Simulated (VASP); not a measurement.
Computed with PBE GGA, VASP's PBE PAW potentials (set 64) (plane waves; VASP 6.6.1).

Input for VASP

POSCAR:
```
Ge(110) slab
1.0
  5.7567668589   0.0000000000   0.0000000000
  0.0000000000   4.0706487128   0.0000000000
  0.0000000000   0.0000000000  27.4737893056
Ge
12
Cart
  0.7195958574   0.0000000000  18.8252052749
  2.1587875721   2.0353243564  18.8252052749
  3.5979792868   2.0353243564  16.7898920156
  5.0371710015   0.0000000000  16.7898920156
  0.7195958574   0.0000000000  14.7545512825
  2.1587875721   2.0353243564  14.7545512825
  3.5979792868   2.0353243564  12.7192380231
  5.0371710015   0.0000000000  12.7192380231
  0.7195958574   0.0000000000  10.6838972900
  2.1587875721   2.0353243564  10.6838972900
  3.5979792868   2.0353243564   8.6485840307
  5.0371710015   0.0000000000   8.6485840307
```

INCAR:
```
! general
SYSTEM   =  Ge(110) slab
PREC     =  Normal
ENCUT    =  400
LREAL    =  F
LASPH    =  T

! electronic loop
EDIFF    =  1E-5
NELM     =  100
NELMIN   =  4
ALGO     =  Normal
LMAXMIX  =  4

! smearing
ISMEAR   =  1
SIGMA    =  0.1

! functional
GGA      =  PE

! ions
IBRION   =  2
NSW      =  50
ISIF     =  2
EDIFFG   =  -0.03

! output
LWAVE    =  T
LCHARG   =  F

! other
LDIPOL   =  T
IDIPOL   =  3
DIPOL    =  0.5 0.5 0.5
```

File KPOINTS:
```
kpoints
0
Gamma
 5 7 1
```

POTCAR, in this order: Ge_d (PBE.64 set). Program: vasp_std.

Output

File OSZICAR:
```
...
DAV:   4    -0.505847756875E+02   -0.30532E-04   -0.52459E-04  2848   0.546E-01    0.168E-02
DAV:   5    -0.505848432777E+02   -0.67590E-04   -0.66586E-04  3900   0.152E-01    0.111E-02
DAV:   6    -0.505848439347E+02   -0.65695E-06   -0.93450E-06  1368   0.201E-02
   3 F= -.50584844E+02 E0= -.50581164E+02  d E =-.105767E-01
       N       E                     dE             d eps       ncg     rms          rms(c)
DAV:   1    -0.505847510535E+02    0.92224E-04   -0.12953E-01  2784   0.137E+00    0.283E-02
DAV:   2    -0.505849869660E+02   -0.23591E-03   -0.24232E-03  2992   0.295E-01    0.153E-02
DAV:   3    -0.505849997843E+02   -0.12818E-04   -0.17237E-04  2544   0.190E-01    0.774E-03
DAV:   4    -0.505850020897E+02   -0.23054E-05   -0.32699E-05  1744   0.133E-01
   4 F= -.50585002E+02 E0= -.50581317E+02  d E =-.107349E-01
       N       E                     dE             d eps       ncg     rms          rms(c)
DAV:   1    -0.505849483689E+02    0.51415E-04   -0.14219E-02  2780   0.451E-01    0.113E-02
DAV:   2    -0.505849795896E+02   -0.31221E-04   -0.32324E-04  3728   0.105E-01    0.425E-03
DAV:   3    -0.505849801790E+02   -0.58942E-06   -0.99558E-06  1308   0.334E-02    0.201E-03
DAV:   4    -0.505849802405E+02   -0.61442E-07   -0.16404E-06  1328   0.288E-02
   5 F= -.50584980E+02 E0= -.50581296E+02  d E =-.107130E-01
       N       E                     dE             d eps       ncg     rms          rms(c)
DAV:   1    -0.505856256834E+02   -0.64550E-03   -0.61987E-01  2792   0.309E+00    0.559E-02
DAV:   2    -0.505866745605E+02   -0.10489E-02   -0.10759E-02  3336   0.550E-01    0.241E-02
DAV:   3    -0.505867065053E+02   -0.31945E-04   -0.39700E-04  2836   0.191E-01    0.150E-02
DAV:   4    -0.505867109853E+02   -0.44799E-05   -0.45020E-05  2272   0.160E-01
   6 F= -.50586711E+02 E0= -.50583106E+02  d E =-.173074E-02
       N       E                     dE             d eps       ncg     rms          rms(c)
DAV:   1    -0.505869938806E+02   -0.28738E-03   -0.55082E-02  2792   0.922E-01    0.158E-02
DAV:   2    -0.505870985437E+02   -0.10466E-03   -0.10697E-03  3268   0.170E-01    0.816E-03
DAV:   3    -0.505871018760E+02   -0.33324E-05   -0.38253E-05  2172   0.611E-02    0.520E-03
DAV:   4    -0.505871030369E+02   -0.11609E-05   -0.69250E-06  1328   0.479E-02
   7 F= -.50587103E+02 E0= -.50583526E+02  d E =-.212280E-02
       N       E                     dE             d eps       ncg     rms          rms(c)
DAV:   1    -0.505873230564E+02   -0.22118E-03   -0.21607E-01  2784   0.182E+00    0.323E-02
DAV:   2    -0.505876908614E+02   -0.36781E-03   -0.37698E-03  3312   0.323E-01    0.144E-02
DAV:   3    -0.505877020481E+02   -0.11187E-04   -0.13457E-04  2716   0.112E-01    0.900E-03
DAV:   4    -0.505877041453E+02   -0.20972E-05   -0.16575E-05  1408   0.100E-01
   8 F= -.50587704E+02 E0= -.50584183E+02  d E =-.272390E-02
       N       E                     dE             d eps       ncg     rms          rms(c)
DAV:   1    -0.505866800264E+02    0.10220E-02   -0.86343E-01  2780   0.365E+00    0.648E-02
DAV:   2    -0.505881553962E+02   -0.14754E-02   -0.15077E-02  3312   0.643E-01    0.289E-02
DAV:   3    -0.505881966102E+02   -0.41214E-04   -0.51149E-04  2868   0.219E-01    0.179E-02
DAV:   4    -0.505882035762E+02   -0.69660E-05   -0.68623E-05  2424   0.205E-01
   9 F= -.50588204E+02 E0= -.50584800E+02  d E =-.322334E-02
       N       E                     dE             d eps       ncg     rms          rms(c)
DAV:   1    -0.505875540951E+02    0.64252E-03   -0.26271E-01  2788   0.201E+00    0.384E-02
DAV:   2    -0.505880269349E+02   -0.47284E-03   -0.48382E-03  3328   0.356E-01    0.152E-02
DAV:   3    -0.505880422584E+02   -0.15323E-04   -0.18286E-04  2848   0.112E-01    0.890E-03
DAV:   4    -0.505880444341E+02   -0.21757E-05   -0.16102E-05  1476   0.793E-02
  10 F= -.50588044E+02 E0= -.50584579E+02  d E =-.306419E-02
       N       E                     dE             d eps       ncg     rms          rms(c)
DAV:   1    -0.505880254227E+02    0.16836E-04   -0.87111E-02  2800   0.116E+00    0.218E-02
DAV:   2    -0.505881717859E+02   -0.14636E-03   -0.15071E-03  3312   0.204E-01    0.879E-03
DAV:   3    -0.505881763447E+02   -0.45587E-05   -0.55395E-05  2372   0.702E-02    0.517E-03
DAV:   4    -0.505881770948E+02   -0.75012E-06   -0.72322E-06  1320   0.648E-02
  11 F= -.50588177E+02 E0= -.50584747E+02  d E =-.319685E-02
       N       E                     dE             d eps       ncg     rms          rms(c)
DAV:   1    -0.505883093554E+02   -0.13301E-03   -0.77070E-01  2744   0.349E+00    0.552E-02
DAV:   2    -0.505896613498E+02   -0.13520E-02   -0.13754E-02  3292   0.604E-01    0.271E-02
DAV:   3    -0.505897010383E+02   -0.39688E-04   -0.50700E-04  2892   0.273E-01    0.164E-02
DAV:   4    -0.505897103823E+02   -0.93440E-05   -0.72728E-05  2408   0.166E-01
  12 F= -.50589710E+02 E0= -.50586294E+02  d E =-.153329E-02
       N       E                     dE             d eps       ncg     rms          rms(c)
DAV:   1    -0.505898955794E+02   -0.19454E-03   -0.27413E-02  2788   0.663E-01    0.997E-03
DAV:   2    -0.505899560541E+02   -0.60475E-04   -0.61812E-04  3244   0.142E-01    0.697E-03
DAV:   3    -0.505899580851E+02   -0.20309E-05   -0.30371E-05  1844   0.806E-02    0.432E-03
DAV:   4    -0.505899592235E+02   -0.11385E-05   -0.59393E-06  1308   0.382E-02
  13 F= -.50589959E+02 E0= -.50586551E+02  d E =-.178213E-02
       N       E                     dE             d eps       ncg     rms          rms(c)
DAV:   1    -0.505902018688E+02   -0.24378E-03   -0.10635E-01  2736   0.130E+00    0.200E-02
DAV:   2    -0.505903893548E+02   -0.18749E-03   -0.19184E-03  3288   0.229E-01    0.103E-02
DAV:   3    -0.505903952884E+02   -0.59336E-05   -0.76272E-05  2412   0.111E-01    0.626E-03
DAV:   4    -0.505903971735E+02   -0.18851E-05   -0.10536E-05  1328   0.660E-02
  14 F= -.50590397E+02 E0= -.50586995E+02  d E =-.222008E-02
       N       E                     dE             d eps       ncg     rms          rms(c)
DAV:   1    -0.505903252607E+02    0.70028E-04   -0.42429E-01  2736   0.259E+00    0.406E-02
DAV:   2    -0.505910768962E+02   -0.75164E-03   -0.76597E-03  3300   0.451E-01    0.203E-02
DAV:   3    -0.505910983126E+02   -0.21416E-04   -0.27253E-04  2844   0.204E-01    0.123E-02
DAV:   4    -0.505911043956E+02   -0.60829E-05   -0.39014E-05  2100   0.117E-01
  15 F= -.50591104E+02 E0= -.50587716E+02  d E =-.292730E-02
       N       E                     dE             d eps       ncg     rms          rms(c)
DAV:   1    -0.505887663664E+02    0.23319E-02   -0.16964E+00  2736   0.518E+00    0.813E-02
DAV:   2    -0.505917741937E+02   -0.30078E-02   -0.30560E-02  3300   0.901E-01    0.405E-02
DAV:   3    -0.505918567404E+02   -0.82547E-04   -0.10564E-03  2912   0.395E-01    0.246E-02
DAV:   4    -0.505918767449E+02   -0.20005E-04   -0.16866E-04  3112   0.231E-01    0.130E-02
DAV:   5    -0.505918903234E+02   -0.13579E-04   -0.10198E-04  2608   0.101E-01    0.472E-03
DAV:   6    -0.505918931461E+02   -0.28227E-05   -0.26076E-05  1652   0.264E-02
  16 F= -.50591893E+02 E0= -.50588542E+02  d E =-.371605E-02
       N       E                     dE             d eps       ncg     rms          rms(c)
DAV:   1    -0.505907197722E+02    0.11706E-02   -0.12178E+00  2792   0.407E+00    0.648E-02
DAV:   2    -0.505930172104E+02   -0.22974E-02   -0.23272E-02  3388   0.668E-01    0.314E-02
DAV:   3    -0.505930499779E+02   -0.32768E-04   -0.53504E-04  3140   0.238E-01    0.209E-02
DAV:   4    -0.505930590417E+02   -0.90638E-05   -0.74516E-05  2632   0.137E-01
  17 F= -.50593059E+02 E0= -.50589725E+02  d E =-.116590E-02
```

**OUTCAR**
```
------------------------ aborting loop because EDIFF is reached ----------------------------------------
  FORCE on cell =-STRESS in cart. coord.  units (eV):
  Direction    XX          YY          ZZ          XY          YZ          ZX
  --------------------------------------------------------------------------------------
  Total       -1.2482266      0.0423135      0.0382259      0.0000000      0.0000000      0.0000000
  in kB       -3.1062984      0.1053000      0.0951279      0.0000000      0.0000000      0.0000000
  external PRESSURE =      -0.9686235 kB  Pullay stress =       0.0000000 kB
  volume of cell :      643.81
      direct lattice vectors                 reciprocal lattice vectors
     5.756766859  0.000000000  0.000000000     0.173708615  0.000000000  0.000000000
     0.000000000  4.070648713  0.000000000     0.000000000  0.245661090  0.000000000
     0.000000000  0.000000000 27.473789306     0.000000000  0.000000000  0.036398328
 POSITION                                       TOTAL-FORCE (eV/Angst)
 -----------------------------------------------------------------------------------
      0.74117      4.07065     18.85616        -0.011033     -0.000000      0.024429
      2.13722      2.03532     18.85616         0.011033      0.000000      0.024429
      3.59079      2.03532     16.83194        -0.016870      0.000000     -0.013675
      5.04436      0.00000     16.83194         0.016870      0.000000     -0.013675
      0.71778      0.00000     14.76698         0.008307      0.000000     -0.020803
      2.16061      2.03532     14.76698        -0.008307     -0.000000     -0.020803
      3.59616      2.03532     12.70681         0.008307      0.000000      0.020803
      5.03899      0.00000     12.70681        -0.008307      0.000000      0.020803
      0.71241      0.00000     10.64185        -0.016870     -0.000000      0.013675
      2.16598      2.03532     10.64185         0.016870      0.000000      0.013675
      3.61955      2.03532      8.61762        -0.011033     -0.000000     -0.024429
      5.01560      0.00000      8.61762         0.011033      0.000000     -0.024429
 -----------------------------------------------------------------------------------
    total drift:                                0.000000     -0.000000      0.000000
  FREE ENERGIE OF THE ION-ELECTRON SYSTEM (eV)
  ---------------------------------------------------
  free  energy   TOTEN  =       -50.5930590417 eV

  energy  without entropy=      -50.5830581912  energy(sigma->0) =      -50.58972542

 reached required accuracy - stopping structural energy minimisation
```
(Selected blocks of OUTCAR.)

File CONTCAR:
```
Ge(110) slab
   1.00000000000000
     5.7567668588999998    0.0000000000000000    0.0000000000000000
     0.0000000000000000    4.0706487127999997    0.0000000000000000
     0.0000000000000000    0.0000000000000000   27.4737893056000004
  Ge
    12
Direct
     0.1287472479279594    1.0000000000000000    0.6863328676517331
     0.3712527520720407    0.5000000000000000    0.6863328676517331
     0.6237509508357126    0.5000000000000000    0.6126544061385663
     0.8762490491642874    0.0000000000000000    0.6126544061385663
     0.1246838358018489    0.0000000000000000    0.5374932673229943
     0.3753161641981511    0.5000000000000000    0.5374932673229943
     0.6246838358018489    0.5000000000000000    0.4625067326770057
     0.8753161641981511    0.0000000000000000    0.4625067326770057
     0.1237509508357124    0.0000000000000000    0.3873455938614340
     0.3762490491642876    0.5000000000000000    0.3873455938614340
     0.6287472479279593    0.5000000000000000    0.3136671323482668
     0.8712527520720407    0.0000000000000000    0.3136671323482668
```

The cell is a thin slab with vacuum, built from Ge (diamond): (110) face.
